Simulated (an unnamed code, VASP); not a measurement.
**Cross-check of LiBe6Si between VASP and the unnamed code**

Aim: how closely do two programs agree when they are given the same cell, functional and k mesh? The cell is generated by rule, not measured, and may not be a known phase. The cell is taken from a series of runs on this material, whose earlier steps may have relaxed, scaled, displaced or heated it; both programs get it as it stands.

Calculated with the unnamed code; plane waves, with VASP 6.6.1 beside it; LDA.

The structure was built from a prototype and need not be the compound's stable phase.

## (1) Starting point

It takes space group Fm-3m (No. 225, cubic). The conventional cell has a = 6.597 Å, b = 6.597 Å, c = 6.597 Å, α = 90.00°, β = 90.00°, γ = 90.00°. Nearest to Li lie 12 Be at 2.33 Å. Nearest to Be lie 2 Si at 2.33 Å and 8 Be at 2.33 Å and 2 Li at 2.33 Å. Nearest to Si lie 12 Be at 2.33 Å. Farther neighbours are not listed.

As a file:

```xyz
8
Lattice="0.0000 3.2986 3.2986 3.2986 0.0000 3.2986 3.2986 3.2986 0.0000" Properties=species:S:1:pos:R:3 pbc="T T T"
Li    3.2986    3.2986    3.2986
Be    0.0000    1.6493    1.6493
Be    1.6493    1.6493    3.2986
Be    3.2986    1.6493    1.6493
Be    1.6493    1.6493    0.0000
Be    1.6493    0.0000    1.6493
Be    1.6493    3.2986    1.6493
Si    0.0000    0.0000    0.0000
```

## (2) VASP: relaxation of cell and atoms, LDA

The relaxed volume is the usual yardstick between codes: in a stiff, nearly cubic crystal its relative difference is about their pressure difference at one cell divided by the bulk modulus.

Lines of VASP's logs that name or quote its potential files are left out.

Input file INCAR:

```
SYSTEM = LiBe6Si
PREC = Accurate
ENCUT = 750
EDIFF = 1E-07
NELM = 120
ISMEAR = 0
SIGMA = 0.1
LREAL = .FALSE.
ALGO = Normal
GGA = CA
NBANDS = 17
LORBIT = 11
LWAVE = .FALSE.
LCHARG = .FALSE.
ISIF = 3
IBRION = 2
NSW = 80
EDIFFG = -0.005
LASPH = .TRUE.
GGA_COMPAT = .FALSE.
NELMIN = 4
KPAR = 2
```

Input file POSCAR:

```
LiBe6Si
1.0
    0.0000000000      3.2986270000      3.2986270000
    3.2986270000      0.0000000000      3.2986270000
    3.2986270000      3.2986270000      0.0000000000
Li Be Si
1 6 1
Direct
    0.5000000000      0.5000000000      0.5000000000
    0.5000001516      0.0000000000      0.0000000000
    0.5000000000      0.5000000000      0.0000001516
    0.0000001516      0.5000000000      0.5000000000
    0.0000000000      0.0000000000      0.5000001516
    0.0000000000      0.5000001516      0.0000000000
    0.5000000000      0.0000001516      0.5000000000
    0.0000000000      0.0000000000      0.0000000000
```

Input file KPOINTS:

```
Automatic mesh
0
Gamma
10 10 10
0 0 0
```

The projector-augmented-wave data sets are Li_sv, Be and Si (LDA family, release 64).

On the command line:

```sh
> mpirun -np 2 vasp_std
```

Numbers of over 12 decimals in the logs are rounded to 6 here.

What it wrote:

```text
[banner, memory and clock lines left out]
running    2 mpi-ranks, on    1 nodes
 distrk:  each k-point on    1 cores,    2 groups
 distr:  one band on    1 cores,    1 groups

 POSCAR found type information on POSCAR LiBeSi
 POSCAR found :  3 types and       8 ions
 LDA part: xc-table for (Slater(with rela. corr.)+CA(PZ))
 , standard interpolation
 POSCAR, INCAR and KPOINTS ok, starting setup
 FFT: planning ... GRIDC
 FFT: planning ... GRID_SOFT
 FFT: planning ... GRID
 WAVECAR not read
 entering main loop
       N       E                     dE             d eps       ncg     rms          rms(c)
DAV:   1     0.430609431812E+02    0.43061E+02   -0.93588E+03  1598   0.128E+03
DAV:   2    -0.256998663418E+02   -0.68761E+02   -0.66138E+02  2045   0.221E+02
DAV:   3    -0.312708649613E+02   -0.55710E+01   -0.54598E+01  2981   0.484E+01
DAV:   4    -0.313804504147E+02   -0.10959E+00   -0.10920E+00  2007   0.739E+00
DAV:   5    -0.313833150088E+02   -0.28646E-02   -0.28611E-02  2419   0.992E-01    0.508E+00
DAV:   6    -0.311415891922E+02    0.24173E+00   -0.34362E-01  1965   0.241E+00    0.283E+00
DAV:   7    -0.310967615478E+02    0.44828E-01   -0.10795E-01  2116   0.146E+00    0.634E-01
DAV:   8    -0.310922551113E+02    0.45064E-02   -0.90589E-03  2018   0.493E-01    0.187E-01
DAV:   9    -0.310916928391E+02    0.56227E-03   -0.12769E-03  2090   0.200E-01    0.114E-01
DAV:  10    -0.310916515206E+02    0.41318E-04   -0.14746E-04  1992   0.671E-02    0.235E-02
DAV:  11    -0.310916521948E+02   -0.67418E-06   -0.14005E-05  2201   0.217E-02    0.173E-02
DAV:  12    -0.310916508959E+02    0.12989E-05   -0.39390E-06  1940   0.967E-03    0.467E-03
DAV:  13    -0.310916508783E+02    0.17626E-07   -0.20701E-07  1820   0.293E-03
   1 F= -.31091651E+02 E0= -.31084663E+02  d E =-.310917E+02
 curvature:   0.00 expect dE= 0.000E+00 dE for cont linesearch  0.000E+00
 trial: gam= 0.00000 g(F)=  0.104E-43 g(S)=  0.357E-03 ort = 0.000E+00 (trialstep = 0.100E+01)
 search vector abs. value=  0.357E-03
 bond charge predicted
       N       E                     dE             d eps       ncg     rms          rms(c)
DAV:   1    -0.310919169564E+02   -0.26606E-03   -0.17210E-03  2249   0.326E-01    0.571E-02
DAV:   2    -0.310918673903E+02    0.49566E-04   -0.11576E-04  2007   0.613E-02    0.342E-02
DAV:   3    -0.310918563882E+02    0.11002E-04   -0.34080E-05  2365   0.274E-02    0.809E-03
DAV:   4    -0.310918555591E+02    0.82909E-06   -0.30820E-06  2198   0.106E-02    0.313E-03
DAV:   5    -0.310918554957E+02    0.63395E-07   -0.73726E-07  2374   0.423E-03
   2 F= -.31091855E+02 E0= -.31084875E+02  d E =-.204617E-03
 trial-energy change:   -0.000205  1 .order   -0.000203   -0.000357   -0.000050
 step:   1.1565(harm=  1.1613)  dis= 0.00000  next Energy=   -31.091859 (dE=-0.209E-03)
 reached required accuracy - stopping structural energy minimisation
```

OUTCAR, selected parts (step 2):

```text
ion  position               nearest neighbor table
   1  0.500  0.500  0.500-   3 2.33   4 2.33   7 2.33   2 2.33   6 2.33   2 2.33   5 2.33   5 2.33
                             6 2.33   4 2.33   7 2.33   3 2.33
   2  0.500  0.000  0.000-   5 2.33   6 2.33   8 2.33   7 2.33   3 2.33   1 2.33   7 2.33   1 2.33
                             3 2.33   6 2.33   5 2.33   8 2.33
   3  0.500  0.500  0.000-   1 2.33   4 2.33   7 2.33   6 2.33   2 2.33   2 2.33   8 2.33   6 2.33
                             8 2.33   4 2.33   1 2.33   7 2.33
   4  0.000  0.500  0.500-   1 2.33   3 2.33   7 2.33   6 2.33   5 2.33   6 2.33   8 2.33   5 2.33
                             8 2.33   7 2.33   3 2.33   1 2.33
   5  0.000  0.000  0.500-   2 2.33   6 2.33   8 2.33   7 2.33   4 2.33   1 2.33   4 2.33   1 2.33
                             7 2.33   2 2.33   8 2.33   6 2.33
   6  0.000  0.500  0.000-   2 2.33   5 2.33   8 2.33   3 2.33   4 2.33   1 2.33   4 2.33   1 2.33
                             3 2.33   8 2.33   2 2.33   5 2.33
   7  0.500  0.000  0.500-   1 2.33   3 2.33   4 2.33   2 2.33   5 2.33   2 2.33   8 2.33   5 2.33
                             8 2.33   1 2.33   4 2.33   3 2.33
   8  0.000  0.000  0.000-   2 2.33   5 2.33   6 2.33   4 2.33   7 2.33   3 2.33   4 2.33   3 2.33
                             7 2.33   2 2.33   6 2.33   5 2.33

  LATTYP: Found a face centered cubic cell.
 ALAT       =     6.5972540000

 Subroutine GETGRP returns: Found 48 space group operations
 (whereof 48 operations were pure point group operations)

The static configuration has the point symmetry O_h .

 Found     47 irreducible k-points:

   k-points           NKPTS =     47   k-points in BZ     NKDIM =     47   number of bands    NBANDS=     17

   dimension x,y,z NGX =    42 NGY =   42 NGZ =   42
   dimension x,y,z NGXF=    84 NGYF=   84 NGZF=   84

   ENCUT  =  750.0 eV  55.12 Ry    7.42 a.u.  10.42 10.42 10.42*2*pi/ulx,y,z

   NELECT =      19.0000    total number of electrons

 k-points in reciprocal lattice and weights: Automatic mesh
   0.00000000  0.00000000  0.00000000       0.001
   0.10000000  0.00000000  0.00000000       0.008
   0.20000000  0.00000000  0.00000000       0.008
   0.30000000  0.00000000  0.00000000       0.008
   0.40000000  0.00000000  0.00000000       0.008
   0.50000000  0.00000000  0.00000000       0.004
   0.10000000  0.10000000  0.00000000       0.006
   0.20000000  0.10000000  0.00000000       0.024
   0.30000000  0.10000000  0.00000000       0.024
[...]
-0.30000000  0.40000000  0.20000000       0.024
  -0.30000000  0.50000000  0.20000000       0.012

 average (electrostatic) potential at core
       1 -59.9764       2 -30.1840       3 -30.1840       4 -30.1840       5 -30.1840
       6 -30.1840       7 -30.1840       8 -84.4567

 E-fermi :   7.1755

 k-point     1 :       0.0000    0.0000    0.0000
  band No.  band energies     occupation
    ...
      9       5.2020      2.00000
     10       5.2020      2.00000
     11       6.5086      2.00000
     12       6.5086      2.00000
     13       6.5086      2.00000
     14       9.7093      0.00000
     15       9.7093      0.00000
     16      13.4058      0.00000
     17      15.4388      0.00000

 k-point     2 :       0.1000    0.0000    0.0000
  band No.  band energies     occupation
    ...
      9       5.0404      2.00000
     10       5.5474      2.00000
     11       6.6279      2.00000
     12       6.6279      2.00000
     13       7.0861      1.79409
     14       9.9669      0.00000
     15       9.9669      0.00000
     16      13.4620      0.00000
     17      14.9405      0.00000

 k-point     3 :       0.2000    0.0000    0.0000
  band No.  band energies     occupation
    ...
      8       4.6803      2.00000
      9       4.6803      2.00000
     10       6.3756      2.00000
     11       6.9545      1.99823
     12       6.9545      1.99823
     13       8.4215      0.00000
     14      10.5558      0.00000
     15      10.5558      0.00000
     16      13.2053      0.00000
     17      13.9431      0.00000

  Total        0.0195070      0.0195070      0.0195070     -0.0000000     -0.0000000      0.0000000
  in kB        0.4342792      0.4342792      0.4342792     -0.0000000     -0.0000000      0.0000000
  external PRESSURE =       0.4342792 kB  Pullay stress =       0.0000000 kB

  energy-cutoff  :      750.00
  volume of cell :       71.97
      direct lattice vectors                 reciprocal lattice vectors
     0.000000000  3.301421196  3.301421196    -0.151449927  0.151449927  0.151449927
     3.301421196 -0.000000000  3.301421196     0.151449927 -0.151449927  0.151449927
     3.301421196  3.301421196  0.000000000     0.151449927  0.151449927 -0.151449927

 POSITION                                       TOTAL-FORCE (eV/Angst)
 -----------------------------------------------------------------------------------
      3.30142      3.30142      3.30142         0.000000     -0.000000     -0.000000
      3.30142      4.95213      1.65071        -0.000000      0.000000      0.000000
      1.65071      1.65071      3.30142         0.000000     -0.000000      0.000000
      3.30142      1.65071      1.65071        -0.000000      0.000000      0.000000
      1.65071      4.95213      3.30142        -0.000000      0.000000     -0.000000
      1.65071     -0.00000      1.65071        -0.000000     -0.000000      0.000000
      1.65071      3.30142      1.65071         0.000000      0.000000     -0.000000
      0.00000      3.30142      3.30142         0.000000      0.000000     -0.000000
 -----------------------------------------------------------------------------------
    total drift:                                0.000015      0.000015      0.000015

  FREE ENERGIE OF THE ION-ELECTRON SYSTEM (eV)
  ---------------------------------------------------
  free  energy   TOTEN  =       -31.0918554957 eV

  energy  without entropy=      -31.0778945511  energy(sigma->0) =      -31.08487502

 reached required accuracy - stopping structural energy minimisation

 total charge
# of ion       s       p       d       tot
------------------------------------------
    1        2.056   0.173   0.000   2.229
    2        0.405   0.684   0.000   1.089
    3        0.405   0.684   0.000   1.089
    4        0.405   0.684   0.000   1.089
    5        0.405   0.684   0.000   1.089
    6        0.405   0.684   0.000   1.089
    7        0.405   0.684   0.000   1.089
    8        0.741   0.942   0.000   1.683
--------------------------------------------------
tot          5.227   5.220   0.000  10.447

[... 3 further parts left out ...]
```

(Part 1 of 2 ends here.)

[Lines on the potential files, build, host, timing and source positions are cut from VASP's logs without a mark.]

[Logs are printed without paths, hosts, clocks, repeated set-up lines and the standing remarks that a program may print on its own settings, such as how far it seeks lower states.]

[Hosts, paths, dates, database ids (printed as entryN), source tags and the programs' standing remarks are cut or masked in the printed files.]

[VASP runs that did not converge can be left out without a line of their own.]
